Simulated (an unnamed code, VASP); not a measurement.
# Ga4Si5O16: VASP beside the unnamed code, part 2 of 3

Wanted: the spread between two codes on one cell, functional and k mesh. Of the first pair: The structure shown is the start of the unnamed-code relaxation below; VASP solves that cell, so the two are compared at the walk's first step.

VASP 6.6.1 and the unnamed code.

So far: The structure; the unnamed code: relaxation, PBE.

## 3. VASP: single point, PBE, start cell, pair 1

Level of this step: PBE; plane waves and PAW (Si, Ga_d, O) (VASP).

The same cell, functional, mesh and smearing now go to VASP, with its own data sets.

Lines of VASP's logs that name or quote its potential files are left out.

INCAR reads:

```
SYSTEM = Ga4Si5O16
PREC = Accurate
ENCUT = 520
EDIFF = 1E-06
NELM = 120
ISMEAR = -1
SIGMA = 0.05
LREAL = .FALSE.
ALGO = Normal
GGA = PE
NBANDS = 104
LORBIT = 11
LWAVE = .FALSE.
LCHARG = .FALSE.
ISIF = 2
LASPH = .TRUE.
GGA_COMPAT = .FALSE.
EFERMI = MIDGAP
KPAR = 4
```

POSCAR reads:

```
Ga4Si5O16
1.0
    7.0425600000      0.0000000000      0.0000000000
    0.0000000000      7.0425600000      0.0000000000
    0.0000000000      0.0000000000      7.0425600000
Si Ga O
5 4 16
Direct
    0.9396250795      0.4894789679      0.7509490867
    0.3844749636      0.0692539361      0.8908161237
    0.7909280148      0.1866410794      0.4280180787
    0.2488799527      0.7640410589      0.5813679969
    0.0874190635      0.9300870706      0.1979430775
    0.7386759928      0.8064970692      0.9371281182
    0.7169449746      0.4902150638      0.1434630305
    0.6785541053      0.7653939761      0.5130160055
    0.4057119854      0.5190379635      0.8099280659
    0.8790011019      0.3345399968      0.5934050970
    0.3769890494      0.2883170324      0.8403110517
    0.6800319770      0.0083350373      0.5137290985
    0.1674389711      0.7954580437      0.3779050516
    0.5543739776      0.6140130862      0.9792900593
    0.5967020515      0.9946570565      0.9148700189
    0.6616400854      0.3032800573      0.2840170336
    0.1544310592      0.5834110040      0.7166220806
    0.8861730677      0.4340890244      0.9618931184
    0.7469660180      0.6713510428      0.3063439999
    0.4600560024      0.6601230234      0.5923800436
    0.2765610801      0.9433360880      0.7159361085
    0.8141910044      0.6885800050      0.7107340229
    0.9684941271      0.0941109483      0.3090539520
    0.2672709924      0.0130899843      0.0817739572
    0.9556620036      0.8344420211      0.0397710492
```

KPOINTS reads:

```
Automatic mesh
0
Gamma
2 2 2
0 0 0
```

The projector-augmented-wave data sets are Si, Ga_d and O (PBE family, release 64).

Started as:

```bash
$ mpirun -np 4 vasp_std
```

Numbers of over 12 decimals in the logs are rounded to 6 here.

Log:

```text
[banner, memory and clock lines left out]
running    4 mpi-ranks, on    1 nodes
 distrk:  each k-point on    1 cores,    4 groups
 distr:  one band on    1 cores,    1 groups

 POSCAR found type information on POSCAR SiGaO
 POSCAR found :  3 types and      25 ions
|                                                                             |
|               ----> ADVICE to this user running VASP <----                  |
|                                                                             |
|     You have a (more or less) 'large supercell' and for larger cells it     |
|     might be more efficient to use real-space projection operators.         |
|     Therefore, try LREAL= Auto in the INCAR file.                           |
|     Mind: For very accurate calculation, you might also keep the            |
|     reciprocal projection scheme (i.e. LREAL=.FALSE.).                      |
|                                                                             |

 LDA part: xc-table for (Slater+PW92), standard interpolation
 POSCAR, INCAR and KPOINTS ok, starting setup
 FFT: planning ... GRIDC
 FFT: planning ... GRID_SOFT
 FFT: planning ... GRID
 WAVECAR not read
 entering main loop
       N       E                     dE             d eps       ncg     rms          rms(c)
DAV:   1     0.255106993071E+04    0.25511E+04   -0.73102E+04  2080   0.211E+03
DAV:   2     0.385900925635E+03   -0.21652E+04   -0.19974E+04  1960   0.704E+02
DAV:   3    -0.148480682425E+03   -0.53438E+03   -0.52097E+03  1944   0.253E+02
DAV:   4    -0.198777956228E+03   -0.50297E+02   -0.49879E+02  2232   0.876E+01
DAV:   5    -0.200479072441E+03   -0.17011E+01   -0.16954E+01  2320   0.158E+01    0.378E+01
DAV:   6    -0.170936731900E+03    0.29542E+02   -0.10464E+02  3080   0.744E+01    0.144E+01
DAV:   7    -0.171753499730E+03   -0.81677E+00   -0.15671E+01  1984   0.137E+01    0.776E+00
DAV:   8    -0.171648701134E+03    0.10480E+00   -0.22241E+00  2704   0.896E+00    0.227E+00
DAV:   9    -0.171578050904E+03    0.70650E-01   -0.43547E-01  2752   0.568E+00    0.604E-01
DAV:  10    -0.171590354291E+03   -0.12303E-01   -0.12757E-01  2072   0.162E+00    0.358E-01
DAV:  11    -0.171592621121E+03   -0.22668E-02   -0.12956E-02  2104   0.714E-01    0.205E-01
DAV:  12    -0.171593334853E+03   -0.71373E-03   -0.46398E-03  2488   0.586E-01    0.746E-02
DAV:  13    -0.171593400377E+03   -0.65524E-04   -0.11369E-03  2328   0.244E-01    0.414E-02
DAV:  14    -0.171593389430E+03    0.10947E-04   -0.44791E-04  2304   0.117E-01    0.246E-02
DAV:  15    -0.171593373281E+03    0.16149E-04   -0.62164E-05  2320   0.602E-02    0.106E-02
DAV:  16    -0.171593370509E+03    0.27720E-05   -0.27978E-05  2184   0.289E-02    0.824E-03
DAV:  17    -0.171593369305E+03    0.12040E-05   -0.50258E-06  1832   0.194E-02    0.435E-03
DAV:  18    -0.171593369019E+03    0.28589E-06   -0.33097E-06  1576   0.121E-02
   1 F= -.17159337E+03 E0= -.17159337E+03  d E =-.267264E-13
```

Parts of OUTCAR (step 3):

```text
ion  position               nearest neighbor table
   1  0.940  0.489  0.751-  18 1.58  10 1.61  17 1.67  22 1.68   6 2.95   4 3.15
   2  0.384  0.069  0.891-  11 1.58  15 1.59  24 1.63  21 1.70
   3  0.791  0.187  0.428-  16 1.59  12 1.60  23 1.64  10 1.68   7 2.98
   4  0.249  0.764  0.581-  13 1.56  21 1.59  20 1.66  17 1.72   9 2.61   1 3.15
   5  0.087  0.930  0.198-  25 1.60  24 1.62  23 1.63  13 1.68
   6  0.739  0.806  0.937-  15 1.67  25 1.70  22 1.87  14 1.90   7 2.66   1 2.95
   7  0.717  0.490  0.143-  16 1.69  19 1.73  18 1.79  14 1.85   6 2.66   3 2.98
   8  0.679  0.765  0.513-  19 1.67  12 1.71  22 1.77  20 1.80
   9  0.406  0.519  0.810-  11 1.65  14 1.72  20 1.87  17 1.94   4 2.61
  10  0.879  0.335  0.593-   1 1.61   3 1.68
  11  0.377  0.288  0.840-   2 1.58   9 1.65
  12  0.680  0.008  0.514-   3 1.60   8 1.71
  13  0.167  0.795  0.378-   4 1.56   5 1.68
  14  0.554  0.614  0.979-   9 1.72   7 1.85   6 1.90
  15  0.597  0.995  0.915-   2 1.59   6 1.67
  16  0.662  0.303  0.284-   3 1.59   7 1.69
  17  0.154  0.583  0.717-   1 1.67   4 1.72   9 1.94
  18  0.886  0.434  0.962-   1 1.58   7 1.79
  19  0.747  0.671  0.306-   8 1.67   7 1.73
  20  0.460  0.660  0.592-   4 1.66   8 1.80   9 1.87
  21  0.277  0.943  0.716-   4 1.59   2 1.70
  22  0.814  0.689  0.711-   1 1.68   8 1.77   6 1.87
  23  0.968  0.094  0.309-   5 1.63   3 1.64
  24  0.267  0.013  0.082-   5 1.62   2 1.63
  25  0.956  0.834  0.040-   5 1.60   6 1.70

  LATTYP: Found a simple cubic cell.
 ALAT       =     7.0425600000

 Subroutine GETGRP returns: Found  1 space group operations
 (whereof  1 operations were pure point group operations)

The static configuration has the point symmetry C_1 .

 Found      8 irreducible k-points:

   k-points           NKPTS =      8   k-points in BZ     NKDIM =      8   number of bands    NBANDS=    104

   dimension x,y,z NGX =    54 NGY =   54 NGZ =   54
   dimension x,y,z NGXF=   108 NGYF=  108 NGZF=  108

   ENCUT  =  520.0 eV  38.22 Ry    6.18 a.u.  13.09 13.09 13.09*2*pi/ulx,y,z

   NELECT =     168.0000    total number of electrons

 k-points in reciprocal lattice and weights: Automatic mesh
   0.00000000  0.00000000  0.00000000       0.125
   0.50000000  0.00000000  0.00000000       0.125
   0.00000000  0.50000000  0.00000000       0.125
   0.00000000  0.00000000  0.50000000       0.125
   0.50000000  0.50000000  0.00000000       0.125
   0.00000000  0.50000000  0.50000000       0.125
   0.50000000  0.00000000  0.50000000       0.125
   0.50000000  0.50000000  0.50000000       0.125

 average (electrostatic) potential at core
       1 -87.7468       2 -87.1074       3 -86.6065       4 -88.2654       5 -87.2055
       6 -67.2348       7 -66.5842       8 -66.7253       9 -68.2132      10 -73.2527
      11 -73.2441      12 -72.0863      13 -73.9845      14 -73.2875      15 -72.3928
      16 -72.0219      17 -75.0670      18 -72.5322      19 -71.4178      20 -74.2754
      21 -73.2766      22 -73.7350      23 -72.4433      24 -72.9158      25 -72.3837

 E-fermi :   3.1303

 k-point     1 :       0.0000    0.0000    0.0000
  band No.  band energies     occupation
    ...
     80       0.4834      2.00000
     81       0.7827      2.00000
     82       0.8603      2.00000
     83       0.9829      2.00000
     84       1.5197      2.00000
     85       4.7410      0.00000
     86       7.2945      0.00000
     87       7.6724      0.00000
     88       7.7602      0.00000
     89       8.0663      0.00000
    ...

 k-point     2 :       0.5000    0.0000    0.0000
  band No.  band energies     occupation
    ...
     80       0.5844      2.00000
     81       0.7265      2.00000
     82       0.7784      2.00000
     83       0.9816      2.00000
     84       1.5079      2.00000
     85       5.7360      0.00000
     86       6.2518      0.00000
     87       7.3463      0.00000
     88       8.0208      0.00000
     89       8.1925      0.00000
    ...

 k-point     3 :       0.0000    0.5000    0.0000
  band No.  band energies     occupation
    ...
     80       0.6264      2.00000
     81       0.7256      2.00000
     82       0.8804      2.00000
     83       0.9997      2.00000
     84       1.4725      2.00000
     85       5.4696      0.00000
     86       6.8310      0.00000
     87       7.4851      0.00000
     88       7.5317      0.00000
     89       8.0675      0.00000
    ...

  Total       25.8835196     34.4358551     23.3440776     -3.6668177     -5.7132508      0.2439408
  in kB      118.7250187    157.9536941    107.0768616    -16.8193124    -26.2060887      1.1189313
  external PRESSURE =     127.9185248 kB  Pullay stress =       0.0000000 kB

  energy-cutoff  :      520.00
  volume of cell :      349.29
      direct lattice vectors                 reciprocal lattice vectors
     7.042560000  0.000000000  0.000000000     0.141993820  0.000000000  0.000000000
     0.000000000  7.042560000  0.000000000     0.000000000  0.141993820  0.000000000
     0.000000000  0.000000000  7.042560000     0.000000000  0.000000000  0.141993820

 POSITION                                       TOTAL-FORCE (eV/Angst)
 -----------------------------------------------------------------------------------
      6.61737      3.44719      5.28860        -1.747905     -0.074648     -0.398118
      2.70769      0.48773      6.27363        -0.436020     -1.648046     -0.226683
      5.57016      1.31443      3.01434         0.768127     -0.533749     -0.180552
      1.75275      5.38080      4.09432         0.361048      0.536001      0.984881
      0.61565      6.55019      1.39403        -0.965692      1.044841      0.292263
      5.20217      5.67980      6.59978        -0.118826     -0.998401      0.309107
      5.04913      3.45237      1.01035         0.223452     -0.229387     -0.353119
      4.77876      5.39033      3.61295         0.123792      0.393395     -0.747803
      2.85725      3.65536      5.70397         0.100977      1.183968     -0.636275
      6.19042      2.35602      4.17909         0.324412     -0.274895     -0.096148
      2.65497      2.03049      5.91794        -0.767496     -3.239018      0.182911
      4.78917      0.05870      3.61797        -0.608054      2.651631      0.795602
      1.17920      5.60206      2.66142        -0.371986     -0.253495     -1.326188
      3.90421      4.32422      6.89671        -0.188470      0.886206      1.318445
      4.20231      7.00493      6.44303        -1.707762      3.095043     -0.452486
      4.65964      2.13587      2.00021        -1.381745     -2.469359      1.447641
      1.08759      4.10871      5.04685        -0.061094      0.264291     -0.427575
      6.24093      3.05710      6.77419         1.808013     -0.789774     -0.670712
      5.26055      4.72803      2.15745         1.397859      0.548680     -1.734643
      3.23997      4.64896      4.17187        -1.802981     -0.811072     -0.518499
      1.94770      6.64350      5.04202        -0.377001      1.067134      0.423482
      5.73399      4.84937      5.00539         1.702108     -0.907430      0.704088
      6.82068      0.66278      2.17653         0.893042      0.384708      0.014404
      1.88227      0.09219      0.57590         0.201504      0.311550      0.505943
      6.73031      5.87661      0.28009         2.630697     -0.138172      0.790035
 -----------------------------------------------------------------------------------
    total drift:                                0.000295     -0.000678      0.001793

  FREE ENERGIE OF THE ION-ELECTRON SYSTEM (eV)
  ---------------------------------------------------
  free  energy   TOTEN  =      -171.5933690194 eV

  energy  without entropy=     -171.5933690194  energy(sigma->0) =     -171.59336902

 total charge
# of ion       s       p       d       tot
------------------------------------------
    1        0.646   0.982   0.000   1.628
    2        0.637   0.983   0.000   1.619
    3        0.642   0.984   0.000   1.626
    4        0.651   1.000   0.000   1.651
    5        0.631   0.965   0.000   1.597
    6        0.747   1.001  10.403  12.151
    7        0.753   1.027  10.421  12.201
    8        0.766   1.094  10.469  12.328
    9        0.753   0.981  10.391  12.125
   10        1.539   3.671   0.000   5.210
   11        1.544   3.697   0.000   5.241
   12        1.547   3.661   0.000   5.207
   13        1.546   3.694   0.000   5.240
   14        1.554   3.592   0.000   5.146
   15        1.549   3.677   0.000   5.227
   16        1.555   3.654   0.000   5.209
   17        1.550   3.670   0.000   5.220
   18        1.551   3.626   0.000   5.177
   19        1.548   3.611   0.000   5.159
   20        1.557   3.656   0.000   5.213
   21        1.544   3.679   0.000   5.222
   22        1.553   3.671   0.000   5.223
   23        1.543   3.694   0.000   5.237
   24        1.544   3.699   0.000   5.243
   25        1.548   3.663   0.000   5.211
--------------------------------------------------
tot         30.998  67.631  41.684 140.313

[... 3 further parts left out ...]
```

The run ends at a pressure of 12.79 GPa, with forces up to 3.6 eV/Å.

## 4. Differences

Known differences besides the potentials themselves: the cutoff is 420 eV in the unnamed code and 520 eV in VASP. Total energies have different zeros and are not compared.

Forces on 9 of the 25 atoms, those with the largest forces and the largest differences (eV/Å; atoms numbered as in POSCAR):

```tsv
atom	unnamed code x, y, z	VASP x, y, z
Ga6	-0.146, -1.113, 0.266	-0.119, -0.998, 0.309
Ga9	0.089, 1.313, -0.698	0.101, 1.184, -0.636
O11	-0.775, -3.337, 0.198	-0.767, -3.239, 0.183
O12	-0.596, 2.724, 0.778	-0.608, 2.652, 0.796
O15	-1.770, 3.175, -0.456	-1.708, 3.095, -0.452
O16	-1.373, -2.525, 1.496	-1.382, -2.469, 1.448
O18	1.828, -0.781, -0.729	1.808, -0.790, -0.671
O19	1.413, 0.543, -1.763	1.398, 0.549, -1.735
O25	2.694, -0.117, 0.832	2.631, -0.138, 0.790
```

The forces differ by 39 meV/Å r.m.s., which is 3.5 % of the r.m.s. force of 1.094 eV/Å (both taken over all components).

## 5. The unnamed code: relaxation, PBE

This run makes the geometry at which the two programs are then compared. The cell compared in this pair holds 368.49 Å³, against 349.29 Å³ for the pair before.

The structure compared here is the end of the unnamed-code relaxation.

This is the run of step 2 again, met here at its other cell.

(Continued in part 3 of 3.)

[Lines on the potential files, build, host, timing and source positions are cut from VASP's logs without a mark.]

[Logs are printed without paths, hosts, clocks, repeated set-up lines and the standing remarks that a program may print on its own settings, such as how far it seeks lower states.]

[Hosts, paths, dates, database ids (printed as entryN), source tags and the programs' standing remarks are cut or masked in the printed files.]

[VASP runs that did not converge can be left out without a line of their own.]
